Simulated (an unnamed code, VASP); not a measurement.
# Cross-check of Rb2TcCl6 between VASP and the unnamed code

One calculation is typed for both programs; each brings its own data sets. How far apart do they land? The cell is generated by rule, not measured, and may not be a known phase. The cell is taken from a series of runs on this material, whose earlier steps may have relaxed, scaled, displaced or heated it; both programs get it as it stands.

Main program and level: unnamed code; plane waves, with VASP 6.6.1 beside it; LDA.

The structure was built from a prototype and need not be the compound's stable phase.

## Step 1: The structure

The structure is cubic, space group Fm-3m (No. 225). Conventional cell: a = 9.473 Å, b = 9.473 Å, c = 9.473 Å, α = 90.00°, β = 90.00°, γ = 90.00°. Nearest to Rb lie 12 Cl at 3.35 Å. Nearest to Tc lie 6 Cl at 2.32 Å. Cl has 1 Tc at 2.32 Å and 4 Rb at 3.35 Å nearest. Farther neighbours and most contacts between anions are not listed.

Coordinates:

```cif
data_structure
_symmetry_space_group_name_H-M 'P 1'
_symmetry_Int_Tables_number 1
_cell_length_a 6.6988
_cell_length_b 6.6988
_cell_length_c 6.6988
_cell_angle_alpha 60.000
_cell_angle_beta 60.000
_cell_angle_gamma 60.000
_cell_volume 212.55
loop_
_atom_site_label
_atom_site_type_symbol
_atom_site_fract_x
_atom_site_fract_y
_atom_site_fract_z
_atom_site_occupancy
Rb1 Rb 0.25000 0.25000 0.25000 1
Rb2 Rb 0.75000 0.75000 0.75000 1
Tc3 Tc 0.00000 0.00000 0.00000 1
Cl4 Cl 0.24449 0.24449 0.75551 1
Cl5 Cl 0.75551 0.75551 0.24449 1
Cl6 Cl 0.24449 0.75551 0.24449 1
Cl7 Cl 0.75551 0.24449 0.75551 1
Cl8 Cl 0.75551 0.24449 0.24449 1
Cl9 Cl 0.24449 0.75551 0.75551 1
```

## Step 2: unnamed code: single point, LDA

The unnamed code runs on its default PAW (the set named soft_2) files.

A single point takes one fixed geometry, so differences don't come from the geometry; what else differs is listed under the comparison.

File input.yaml:

```yaml
crystal:
  lattice:
    - [4.73674779, 0.0, 4.73674779]
    - [4.73674779, 4.73674779, 0.0]
    - [0.0, 4.73674779, 4.73674779]
  atoms:
    - { symbol: Rb, position: [0.25, 0.25, 0.25] }
    - { symbol: Rb, position: [0.75, 0.75, 0.75] }
    - { symbol: Tc, position: [0.0, 0.0, 0.0] }
    - { symbol: Cl, position: [0.2444927, 0.2444927, 0.7555073] }
    - { symbol: Cl, position: [0.7555073, 0.7555073, 0.2444927] }
    - { symbol: Cl, position: [0.2444927, 0.7555073, 0.2444927] }
    - { symbol: Cl, position: [0.7555073, 0.2444927, 0.7555073] }
    - { symbol: Cl, position: [0.7555073, 0.2444927, 0.2444927] }
    - { symbol: Cl, position: [0.2444927, 0.7555073, 0.7555073] }
kpoints:
  mp_grid: { grid: [4, 4, 4] }
  band_path:
    path:
      - [[0.0, 0.0, 0.0], [0.5, 0.0, 0.5], [0.625, 0.25, 0.625]]
      - [[0.375, 0.375, 0.75], [0.0, 0.0, 0.0], [0.5, 0.5, 0.5], [0.5, 0.25, 0.75], [0.5, 0.0, 0.5]]
    npoints: 10
hamiltonian:
  xc: lda
scf:
  occupations: { method: gaussian, width: 0.08 }
  n_extra_bands: 19
  max_iter: 150
  lower_state_search: "off"
output:
  eigenvalues: true
  forces: true
  stress: true
  fatbands: true
  write_density: true
  write_potential: true
  elf: true
  volumetric_format: npy
```

Command:

```sh
dft run input.yaml --threads 4 --pin off --max-ram 14745MiB --backend cpu --events-out ev --progress --plain --runs-dir out
```

Numbers of over 12 decimals in the logs are rounded to 6 here.

Output:

```text
scf.n_extra_bands = 19 over 38 filled bands (N_el = 75.0): the run solves 57 bands
Engine: dft, aarch64-unknown-linux-gnu
Pseudopotentials: kind: paw
Pseudopotential: Rb, paw, valence charge 9, recommended cutoff 420 eV (normal), Rb.paw
Pseudopotential: Tc, paw, valence charge 15, recommended cutoff 500 eV (normal), Tc.paw
Pseudopotential: Cl, paw, valence charge 7, recommended cutoff 420 eV (normal), Cl.paw
Functional definition: SPW92
  exchange = slater_x
  correlation = pw_c
Crystal: 9 atoms, lattice volume = 212.555 Å³
Basis set: ecut = 500 eV, 5329 PW (Γ)
Bands: 57, of which v1, the nominal top of the filled ones, is band 38 counted from 1 (37 counted from 0)
Symmetry: 48 space group operations
Space group: Fm-3m (ITA 225), of the structure as read, at distance tolerance 6.0e-5 Å
k-points: 8 of 64
Non-local potential: Rb, projectors of the file, l = 0: 3, l = 1: 2, l = 2: 2
Non-local potential: Tc, projectors of the file, l = 0: 3, l = 1: 3, l = 2: 2, l = 3: 2
Non-local potential: Cl, projectors of the file, l = 0: 2, l = 1: 2, l = 2: 2
PAW form: soft (Blöchl's): semilocal exchange-correlation on the pseudo side does not see the compensation charge
PAW frozen core: Rb, regenerated for the run's functional, and the local potential with it (the file was generated under x = pbe(κ = 0.804, μ = 0.219515), c = pbe(β = 0.066725))
PAW frozen core: Tc, regenerated for the run's functional, and the local potential with it (the file was generated under x = pbe(κ = 0.804, μ = 0.219515), c = pbe(β = 0.066725))
PAW frozen core: Cl, regenerated for the run's functional, and the local potential with it (the file was generated under x = pbe(κ = 0.804, μ = 0.219515), c = pbe(β = 0.066725))
PAW one-centre angular grid: Rb, 110 points (default); XC on 64 Gauss nodes
PAW one-centre angular grid: Tc, 590 points (default); XC on 64 Gauss nodes
PAW one-centre angular grid: Cl, 110 points (default); XC on 64 Gauss nodes
Initial density: superposition of atomic densities (chi_scale 0.1, normalization cell, long waves kept (reshape's long-wave potential 0.00 eV rms))
Initial wavefunctions: pseudopotential atomic-orbital guess
Functional: x = slater, c = lda
SCF iter   1: F=—  HF=-17905.467522 eV  |F-HF|=—  |Δ(HF+E_count)|=         —  Δρ=8.72e-2  dr2=3.97e1  ethr=3.10e-3  ⟨swp⟩=6.9  Hψ=2059  notcnv=0  defer=42
preconditioner: auto → Kerker (q_TF=auto, 2.293 Å⁻¹)  [metal: Δε(μ)=0.024 eV  Ē_g=12.945 eV  σ=0.080 eV  W_gap=0.16  n_scr=50 (ndim 8)  ℏωp=20.2 eV  f_vac=0.000  D(μ)=12.81/eV (n_scr^D=136)]
SCF iter   2: F=—  HF=-17901.600964 eV  |F-HF|=—  |Δ(HF+E_count)|=    3.87e0  Δρ=4.68e-2  dr2=1.30e1  ethr=3.10e-3  ⟨swp⟩=3.4  Hψ=792  notcnv=0  defer=90
SCF iter   3: F=—  HF=-17899.185901 eV  |F-HF|=—  |Δ(HF+E_count)|=    2.42e0  Δρ=1.36e-2  dr2=9.94e-1  ethr=3.10e-3  ⟨swp⟩=3.0  Hψ=781  notcnv=0  defer=90
SCF iter   4: F=—  HF=-17898.916278 eV  |F-HF|=—  |Δ(HF+E_count)|=   2.70e-1  Δρ=4.59e-3  dr2=1.00e-1  ethr=1.33e-3  ⟨swp⟩=3.0  Hψ=642  notcnv=0  defer=90
SCF iter   5: F=—  HF=-17898.900413 eV  |F-HF|=—  |Δ(HF+E_count)|=   1.59e-2  Δρ=2.64e-3  dr2=3.75e-2  ethr=1.34e-4  ⟨swp⟩=1.0  Hψ=366  notcnv=0  defer=90
SCF iter   6: F=—  HF=-17898.893394 eV  |F-HF|=—  |Δ(HF+E_count)|=   7.02e-3  Δρ=9.05e-4  dr2=3.92e-3  ethr=5.00e-5  ⟨swp⟩=2.0  Hψ=380  notcnv=0  defer=90
SCF iter   7: F=—  HF=-17898.892684 eV  |F-HF|=—  |Δ(HF+E_count)|=   7.10e-4  Δρ=2.57e-4  dr2=2.53e-4  ethr=5.23e-6  ⟨swp⟩=2.9  Hψ=606  notcnv=0  defer=90
SCF iter   8: F=—  HF=-17898.892655 eV  |F-HF|=—  |Δ(HF+E_count)|=   2.96e-5  Δρ=5.49e-5  dr2=1.68e-5  ethr=3.38e-7  ⟨swp⟩=2.0  Hψ=529  notcnv=0  defer=90
SCF iter   9: F=—  HF=-17898.892453 eV  |F-HF|=—  |Δ(HF+E_count)|=   2.01e-4  Δρ=3.34e-5  dr2=5.27e-6  ethr=2.24e-8  ⟨swp⟩=1.0  Hψ=456  notcnv=0  defer=90
SCF iter  10: F=-17898.892453 eV  HF=-17898.892453 eV  |F-HF|=2.59e-9  |Δ(HF+E_count)|=   6.95e-7  Δρ=3.55e-6  dr2=3.03e-8  ethr=1.33e-10  ⟨swp⟩=21.6  Hψ=4450  notcnv=0
SCF 1 converged in 10 iterations: F = -17898.892453 eV  dr2 = 3.03e-8
  greatest PAW one-centre occupation: 0.991 electrons in one spin orbital (limit 2), on the Tc atom at site 2 (counted from 0), in its partial waves of l = 0
NSCF: frozen V_eff on 62 k-points
SCF converged after 10 iterations
Free energy (F): -17898.892453 eV
Harris-Foulkes:  -17898.892453 eV  (|F-HF|=2.59e-9)
Internal energy: -17898.852368 eV  (E = F + TS)
E sigma→0 (E₀):  -17898.872410 eV
Entropy (-TS):   -0.040085 eV (-4.454 meV/atom)
Fermi energy:    5.568408 eV
--- Per-component energies (eV) ---
  E_band       = -474.490202
  E_kinetic    = 1976.850799
  E_local      = -4853.043687  (includes V_loc(G=0)·N_el)
  E_nonlocal   = 830.076299
  E_hartree    = 1529.878042
  E_xc         = -1130.969741
  E_vxc        = -1295.065208  (∫ρ·V_xc dr)
  E_paw        = -11962.091348  (= ΣΔE_a)
  E_vpaw       = -193.070418  (= ΣTr[D̂ρ^β])
  E_aug_tail   = 0.000249  (compensation charges beyond the density's cutoff)
  E_ewald      = -4291.750171
  E_core_change = 2.197190  (= ΣΔE_core)
  E_smearing   = -0.040085  (= −TS)
  E_closure    = 0.000000  (closes the sum)
  Σ components = -17898.892453   (vs F -17898.892453, Δ=0.00e0)
--- Forces (eV/Å), atoms counted from 1 ---
  atom   1  Rb     0.00000000    -0.00000000    -0.00000000
  atom   2  Rb    -0.00000000     0.00000000    -0.00000000
  atom   3  Tc     0.00000000    -0.00000000    -0.00000000
  atom   4  Cl    -0.00167107     0.00000000    -0.00000000
  atom   5  Cl     0.00167107    -0.00000000     0.00000000
  atom   6  Cl    -0.00000000     0.00000000    -0.00167107
  atom   7  Cl     0.00000000    -0.00000000     0.00167107
  atom   8  Cl    -0.00000000    -0.00167107     0.00000000
  atom   9  Cl     0.00000000     0.00167107    -0.00000000
  max |Σ_I F_I| component: 6.72e-18 eV/Å
--- Stress (GPa, compression-positive) ---
        0.009209      -0.000000       0.000000
       -0.000000       0.009209       0.000000
        0.000000      -0.000000       0.009209
  P = ⅓ Tr σ = 0.0092 GPa (0.092 kbar)
--- Band table (eV; the first three rows and the last of 8) ---
  k-point 0: bands = [... 34 lower, 4.0876, 4.0876, 5.2591, 5.2591, 5.2591, 8.7770, 8.7770, 9.9574, ... 15 higher]
  k-point 1: bands = [... 34 lower, 3.8134, 3.9290, 5.3639, 5.4421, 5.4421, 8.5579, 8.5579, 10.6366, ... 15 higher]
  k-point 2: bands = [... 34 lower, 3.6991, 3.6991, 5.4176, 5.5671, 5.5671, 8.3860, 8.3860, 11.5864, ... 15 higher]
  k-point 7: bands = [... 34 lower, 3.6447, 3.6447, 5.5579, 5.5579, 5.8919, 7.8587, 8.4873, 12.6551, ... 15 higher]
```

Run time: 12 s. Hardware: 4 threads of Arm Neoverse V2, shared host; peak memory 0.88 GiB.

[end of part 1 of 2]

[Lines on the potential files, build, host, timing and source positions are cut from VASP's logs without a mark.]

[Logs are printed without paths, hosts, clocks, repeated set-up lines and the standing remarks that a program may print on its own settings, such as how far it seeks lower states.]

[Hosts, paths, dates, database ids (printed as entryN), source tags and the programs' standing remarks are cut or masked in the printed files.]

[VASP runs that did not converge can be left out without a line of their own.]
